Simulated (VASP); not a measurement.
Calculation: PBE GGA, VASP's PBE PAW potentials (set 64) (plane waves; VASP).

A VASP calculation is set up with these files.

KPOINTS:
```
Automatic mesh
0
Gamma
7 7 4
0 0 0
```

**POSCAR**
```
SnS2
1.0
  1.8250000000  -3.1609930000   0.0000000000
  1.8250000000   3.1609930000   0.0000000000
  0.0000000000   0.0000000000   5.9000000000
Sn S
1 2
Cart
  0.0000000000   0.0000000000   0.0000000000
  1.8250000000   1.0536664407   1.4750000000
  1.8250000000  -1.0536664407   4.4250000000
```

INCAR:
```
PREC = Accurate
EDIFF = 1E-6   # SCF stop (eV)
SIGMA = 0.02   # width (eV)
LASPH = .TRUE.   # aspherical one-centre terms
SYSTEM = SnS2
ISMEAR = -1   # Fermi-Dirac
LREAL = .FALSE.
LMAXMIX = 4   # l cut-off of mixed one-centre charges
ISIF = 2
GGA = PE   # PBE
NELM = 100
LWAVE = .FALSE.
ENCUT = 300   # plane-wave cut-off (eV)
ALGO = Normal
LCHARG = .FALSE.
```

POTCAR, in this order: Sn_d S (PBE.64 set). Program: vasp_std.

The resulting files:

OSZICAR:
```
       N       E                     dE             d eps       ncg     rms          rms(c)
DAV:   1     0.159079919719E+03    0.15908E+03   -0.97137E+03   977   0.128E+03
DAV:   2     0.701556742024E+00   -0.15838E+03   -0.15584E+03  1127   0.318E+02
DAV:   3    -0.132722064465E+02   -0.13974E+02   -0.13590E+02  1167   0.991E+01
DAV:   4    -0.136449246177E+02   -0.37272E+00   -0.37236E+00  1297   0.178E+01
DAV:   5    -0.136543347380E+02   -0.94101E-02   -0.94093E-02  1439   0.245E+00    0.878E+00
DAV:   6    -0.131757506243E+02    0.47858E+00   -0.11711E+00  1429   0.121E+01    0.638E+00
DAV:   7    -0.131495726973E+02    0.26178E-01   -0.30140E-01  1277   0.373E+00    0.202E+00
DAV:   8    -0.131487457550E+02    0.82694E-03   -0.27654E-02  1245   0.178E+00    0.661E-01
DAV:   9    -0.131491571025E+02   -0.41135E-03   -0.24625E-03  1211   0.380E-01    0.147E-01
DAV:  10    -0.131491504696E+02    0.66328E-05   -0.32010E-04  1349   0.157E-01    0.768E-02
DAV:  11    -0.131492036228E+02   -0.53153E-04   -0.80645E-05  1146   0.582E-02    0.188E-02
DAV:  12    -0.131492047817E+02   -0.11589E-05   -0.33707E-06  1220   0.139E-02    0.160E-02
DAV:  13    -0.131492067577E+02   -0.19760E-05   -0.41427E-06  1090   0.158E-02    0.367E-03
DAV:  14    -0.131492067472E+02    0.10521E-07   -0.11817E-07   722   0.263E-03
   1 F= -.13149207E+02 E0= -.13149207E+02  d E =-.695167E-12
```

**OUTCAR**
```
------------------------ aborting loop because EDIFF is reached ----------------------------------------
  FORCE on cell =-STRESS in cart. coord.  units (eV):
  Direction    XX          YY          ZZ          XY          YZ          ZX
  --------------------------------------------------------------------------------------
  Total        1.2758096      1.2758098      1.0735824      0.0000000      0.0000000      0.0000000
  in kB       30.0281132     30.0281185     25.2683882      0.0000000      0.0000000      0.0000000
  external PRESSURE =      28.4415400 kB  Pullay stress =       0.0000000 kB
  volume of cell :       68.07
      direct lattice vectors                 reciprocal lattice vectors
     1.825000000 -3.160993000  0.000000000     0.273972603 -0.158178142  0.000000000
     1.825000000  3.160993000  0.000000000     0.273972603  0.158178142  0.000000000
     0.000000000  0.000000000  5.900000000     0.000000000  0.000000000  0.169491525
  FREE ENERGIE OF THE ION-ELECTRON SYSTEM (eV)
  ---------------------------------------------------
  free  energy   TOTEN  =       -13.1492067472 eV

  energy  without entropy=      -13.1492067472  energy(sigma->0) =      -13.14920675
```
(Selected blocks of OUTCAR.)

At this cut-off the stress carries a Pulay error, which pulls relaxed volumes low.

The structure is a typed SnS2 crystal (P-3m1). The cell was not relaxed at this level.
